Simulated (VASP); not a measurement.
These are LDA (Ceperley-Alder, Perdew-Zunger), VASP's LDA PAW potentials (set 64) (plane waves; VASP) values and carry that method's errors.

VASP ran on this input.

File POSCAR:
```
Ga2O3
1
    2.4987000000     1.4426250000     4.4835500000
   -2.4987000000     1.4426250000     4.4835500000
    0.0000000000    -2.8852500000     4.4835500000
Ga O
4 6
Direct
  0.8533040000   0.8578360000   0.8240950000
  0.1624430000   0.1498470000   0.1255940000
  0.6584730000   0.6432900000   0.6508530000
  0.3380270000   0.3538680000   0.3630300000
  0.7641460000   0.4254900000   0.0717750000
  0.2537470000   0.5295350000   0.9604700000
  0.0354870000   0.7807840000   0.4591150000
  0.9398230000   0.2705490000   0.5417440000
  0.4634820000   0.0357480000   0.7393800000
  0.5310690000   0.9530550000   0.2639430000
```

INCAR:
```
ALGO=Normal
EDIFF=1E-6
ENCUT=400
ISIF=2
ISMEAR=-1
LASPH=.TRUE.
LCHARG=.FALSE.
LMAXMIX=4
LREAL=.FALSE.
LWAVE=.FALSE.
NELM=100
PREC=Accurate
SIGMA=0.5
SYSTEM=Ga2O3
```

**KPOINTS**
```
Automatic mesh
0
Gamma
4 4 4
0 0 0
```

POTCAR, in this order: Ga_d O (LDA.64 set). Program: vasp_std.

What VASP printed:

### OUTCAR
```
 ion  position               nearest neighbor table
   1  0.853  0.858  0.824-   7 1.80   9 1.95   8 1.99   6 2.07   5 2.10  10 2.13   3 2.61   2 2.88
                             2 2.92
   2  0.162  0.150  0.126-   5 1.86   7 1.93   6 1.93   9 1.95  10 1.99   8 2.13   4 2.77   1 2.88
                             1 2.92
   3  0.658  0.643  0.651-   8 1.87   9 1.95  10 1.98   6 2.02   7 2.03   5 2.11   1 2.61   4 2.83
  LATTYP: Found a trigonal (rhomboedric) cell.
 ALAT       =     5.3316872736
 COS(alpha) =     0.5607326817
 Subroutine PRICEL returns:
 Original cell was already a primitive cell.
 Subroutine GETGRP returns: Found  1 space group operations
The static configuration has the point symmetry C_1 .
The dynamic configuration has the point symmetry C_1 .
 Subroutine INISYM returns: Found  1 space group operations
 Subroutine IBZKPT returns following result:
 Found     36 irreducible k-points:

 Following reciprocal coordinates:
            Coordinates               Weight
  0.000000  0.000000  0.000000      1.000000
  0.250000  0.000000  0.000000      2.000000
  0.000000  0.250000  0.000000      2.000000
  0.000000  0.000000  0.250000      2.000000
  0.500000  0.000000  0.000000      1.000000
  0.000000  0.500000  0.000000      1.000000
  0.000000  0.000000  0.500000      1.000000
  0.250000  0.250000  0.000000      2.000000
 -0.250000  0.000000 -0.250000      2.000000
  0.000000  0.250000  0.250000      2.000000
  0.500000  0.250000  0.000000      2.000000
  0.500000  0.000000 -0.250000      2.000000
  0.000000  0.500000  0.250000      2.000000
 -0.250000  0.500000 -0.000000      2.000000
  0.250000  0.000000  0.500000      2.000000
  0.000000 -0.250000  0.500000      2.000000
 -0.250000  0.250000  0.000000      2.000000
  0.250000  0.000000 -0.250000      2.000000
 -0.000000 -0.250000  0.250000      2.000000
  0.500000  0.500000  0.000000      1.000000
  0.500000  0.000000  0.500000      1.000000
  0.000000  0.500000  0.500000      1.000000
  0.250000  0.250000  0.250000      2.000000
  0.500000  0.250000  0.250000      2.000000
  0.250000  0.500000  0.250000      2.000000
  0.250000  0.250000  0.500000      2.000000
 -0.250000  0.250000  0.250000      2.000000
  0.250000 -0.250000  0.250000      2.000000
  0.250000  0.250000 -0.250000      2.000000
  0.500000  0.500000  0.250000      2.000000
  0.500000 -0.250000  0.500000      2.000000
  0.250000  0.500000  0.500000      2.000000
 -0.250000  0.500000  0.250000      2.000000
  0.250000 -0.250000  0.500000      2.000000
  0.500000  0.250000 -0.250000      2.000000
  0.500000  0.500000  0.500000      1.000000
   k-points           NKPTS =     36   k-points in BZ     NKDIM =     36   number of bands    NBANDS=     52
   number of dos      NEDOS =    301   number of ions     NIONS =     10
   total plane-waves  NPLWV =  46656
   dimension x,y,z NGX =    36 NGY =   36 NGZ =   36
   dimension x,y,z NGXF=    72 NGYF=   72 NGZF=   72
   ions per type =               4   6
   PREC   = accura    normal or accurate (medium, high low for compatibility)
   ISTART =      0    job   : 0-new  1-cont  2-samecut
   ICHARG =      2    charge: 1-file 2-atom 10-const
   ISPIN  =      1    spin polarized calculation?
   LNONCOLLINEAR =      F non collinear calculations
   LSORBIT =      F    spin-orbit coupling
   INIWAV =      1    electr: 0-lowe 1-rand  2-diag
   ENCUT  =  400.0 eV  29.40 Ry    5.42 a.u.   8.69  8.69  8.69*2*pi/ulx,y,z
   NELM   =    100;   NELMIN=  2; NELMDL= -5     # of ELM steps
   EDIFF  = 0.1E-05   stopping-criterion for ELM
   LREAL  =      F    real-space projection
   NLSPLINE    = F    spline interpolate recip. space projectors
   LMAXMIX     =    4 max onsite mixed and CHGCAR
...
```

OSZICAR:
```
       N       E                     dE             d eps       ncg     rms          rms(c)
DAV:   1     0.107223791173E+04    0.10722E+04   -0.34900E+04  4372   0.272E+03
DAV:   2     0.143902484912E+03   -0.92834E+03   -0.88970E+03  4008   0.719E+02
DAV:   3    -0.601438384820E+02   -0.20405E+03   -0.19831E+03  4308   0.236E+02
DAV:   4    -0.752741957737E+02   -0.15130E+02   -0.15006E+02  4848   0.714E+01
DAV:   5    -0.757413432112E+02   -0.46715E+00   -0.46613E+00  4640   0.126E+01    0.164E+01
DAV:   6    -0.674143009157E+02    0.83270E+01   -0.31236E+01  6956   0.649E+01    0.468E+00
DAV:   7    -0.674220945940E+02   -0.77937E-02   -0.27990E+00  4076   0.106E+01    0.312E+00
DAV:   8    -0.673079023307E+02    0.11419E+00   -0.48001E-01  5428   0.108E+01    0.917E-01
DAV:   9    -0.672885978426E+02    0.19304E-01   -0.10818E-01  5592   0.609E+00    0.183E-01
DAV:  10    -0.672895361427E+02   -0.93830E-03   -0.15881E-02  5304   0.126E+00    0.955E-02
DAV:  11    -0.672897083839E+02   -0.17224E-03   -0.31053E-03  4552   0.740E-01    0.357E-02
DAV:  12    -0.672897247767E+02   -0.16393E-04   -0.47002E-04  4732   0.496E-01    0.105E-02
DAV:  13    -0.672897403951E+02   -0.15618E-04   -0.19028E-04  4764   0.139E-01    0.781E-03
DAV:  14    -0.672897402558E+02    0.13931E-06   -0.27678E-05  4292   0.132E-01    0.391E-03
DAV:  15    -0.672897410916E+02   -0.83582E-06   -0.11587E-05  4232   0.251E-02    0.170E-03
DAV:  16    -0.672897411001E+02   -0.84619E-08   -0.78801E-07  2284   0.191E-02
   1 F= -.67289741E+02 E0= -.67204617E+02  d E =-.170248E+00
```

### OUTCAR
```
------------------------ aborting loop because EDIFF is reached ----------------------------------------
  FORCE on cell =-STRESS in cart. coord.  units (eV):
  Direction    XX          YY          ZZ          XY          YZ          ZX
  --------------------------------------------------------------------------------------
  Total       -3.3704561     -4.2617051     -1.1289669      1.4782768     -1.1045069     -0.6630956
  in kB      -55.6875894    -70.4130468    -18.6530976     24.4244902    -18.2489617    -10.9558455
  external PRESSURE =     -48.2512446 kB  Pullay stress =       0.0000000 kB
  volume of cell :       96.97
      direct lattice vectors                 reciprocal lattice vectors
     2.498700000  1.442625000  4.483550000     0.200104054  0.115530139  0.074345849
    -2.498700000  1.442625000  4.483550000    -0.200104054  0.115530139  0.074345849
     0.000000000 -2.885250000  4.483550000     0.000000000 -0.231060278  0.074345849
 POSITION                                       TOTAL-FORCE (eV/Angst)
 -----------------------------------------------------------------------------------
     -0.01132      0.09081     11.36685        -0.160100     -2.003152      3.647503
      0.03147      0.08815      1.96327         0.239397     -0.515156      0.100748
      0.03794      0.00008      8.75465        -0.637996     -0.473780     -1.997427
     -0.03958     -0.04929      4.72981         0.568278      0.832670      0.240766
      0.84620      1.50911      5.65560        -1.602546      0.547597     -0.987443
     -0.68911     -1.64121      7.81820        -1.001086      1.540549      0.728458
     -1.86227     -0.14709      5.71826         2.617090      1.367477     -2.301236
      1.67231      0.18305      7.85570         0.279508     -1.063868      0.449932
      1.06878     -1.41309      5.55337        -1.543604     -0.892630      0.358996
     -1.05442      1.37949      7.83755         1.241060      0.660293     -0.240298
 -----------------------------------------------------------------------------------
    total drift:                               -0.000038      0.000255      0.000357
  FREE ENERGIE OF THE ION-ELECTRON SYSTEM (eV)
  ---------------------------------------------------
  free  energy   TOTEN  =       -67.2897411001 eV

  energy  without entropy=      -67.1194927137  energy(sigma->0) =      -67.20461691
```
(Selected blocks of OUTCAR.)

### OUTCAR
```
 val. band max:        4.3656306500   @ k =   0.2500   0.0000   0.0000

 cond. band min:       6.8807751574   @ k =   0.0000   0.0000   0.0000


 Fermi energy:         6.7418401922

 k-point     1 :       0.0000    0.0000    0.0000
  band No.  band energies     occupation
      1     -14.8789      2.00000
      2     -13.1278      2.00000
      3     -12.9506      2.00000
      4     -12.3857      2.00000
      5     -12.3485      2.00000
      6     -11.9896      2.00000
      7      -8.5863      2.00000
      8      -8.5437      2.00000
      9      -8.4942      2.00000
     10      -8.4660      2.00000
     11      -8.4444      2.00000
     12      -8.3735      2.00000
     13      -8.3367      2.00000
     14      -8.3137      2.00000
     15      -8.2849      2.00000
     16      -8.2721      2.00000
     17      -8.1997      2.00000
     18      -8.1855      2.00000
     19      -8.1347      2.00000
     20      -8.0854      2.00000
     21      -8.0318      2.00000
     22      -7.9987      2.00000
     23      -7.8697      2.00000
     24      -7.8256      2.00000
     25      -7.1243      2.00000
     26      -7.1043      2.00000
     27      -3.2505      2.00000
     28      -2.7253      2.00000
     29      -1.3098      2.00000
     30      -1.0246      2.00000
     31      -0.4834      2.00000
     32       0.1872      2.00000
     33       0.3913      1.99999
     34       0.7404      1.99999
     35       1.4014      1.99995
     36       3.0128      1.99885
     37       3.1792      1.99839
     38       3.3621      1.99768
     39       3.4972      1.99697
     40       3.6968      1.99548
     41       3.8790      1.99350
     42       3.9779      1.99208
     43       4.1963      1.98777
     44       4.2100      1.98743
     45       6.8808      0.86195
     46      10.3332      0.00152
     47      10.7339      0.00068
     48      12.5552      0.00002
     49      13.8810      0.00000
     50      14.1829      0.00000
     51      14.2809      0.00000
...
```

At this cut-off the stress carries a Pulay error, which pulls relaxed volumes low.

The structure starts from a computed database's entry for corundum-type Ga2O3 (space group 167), with the atoms displaced from their sites on purpose. This breaks the symmetry and gives the large forces, so the energy, stress and gap aren't those of the ideal crystal. How the phase stands against others isn't given here. The cell was not relaxed at this level. The run is one of a series of settings (SIGMA = 0.5 against the base run), some of them coarse on purpose. This wide Fermi smearing partly fills the lowest conduction band, though the crystal has a gap.
